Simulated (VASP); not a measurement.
ZnO (wurtzite): the cohesive energy from VASP (plane waves, PAW) at several levels of theory. Atoms are spin-polarised in a large box without symmetry, with the spin fixed by Hund's rule, and may not be in the lowest state of each functional; no zero-point energy is added.

```tsv
level	cohesive energy (eV/atom)	error against measurement
LDA	4.57	+20.1 %
PBE	3.51	-7.7 %
PBEsol	3.92	+3.2 %
RPBE	3.10	-18.5 %
```

Measured: 3.80 eV/atom at 0 K (as given by CRC Handbook of Chemistry and Physics, Standard Thermodynamic Properties of Chemical Substances; atomisation enthalpy at 298 K (3.784) less the gas atoms' H298-H0 (0.067), plus the solid's thermal (0.039) and zero-point (0.049) energy from a Debye model with theta = 504 K fitted to S(298) = 43.7 J/(mol K); atoms in their measured spin-orbit ground levels; the uncertainty is an estimate of this correction alone).

The cell of the LDA run:

Space group P6₃mc (No. 186); a = b = 3.197 Å, c = 5.167 Å, α = β = 90.00°, γ = 120.00°

```
atom  site  symmetry       x       y       z
----  ----  --------  ------  ------  ------
Zn      2b       3m.  0.3333  0.6667  0.0018
O       2b       3m.  0.3333  0.6667  0.3802
```

Only levels that ran to the end are used. Left out are those held back, those with too coarse a band path, GW runs whose mesh misses a band edge, hybrids' fits of cells that aren't cubic and levels without matching references; a question may draw on a part of the rest.
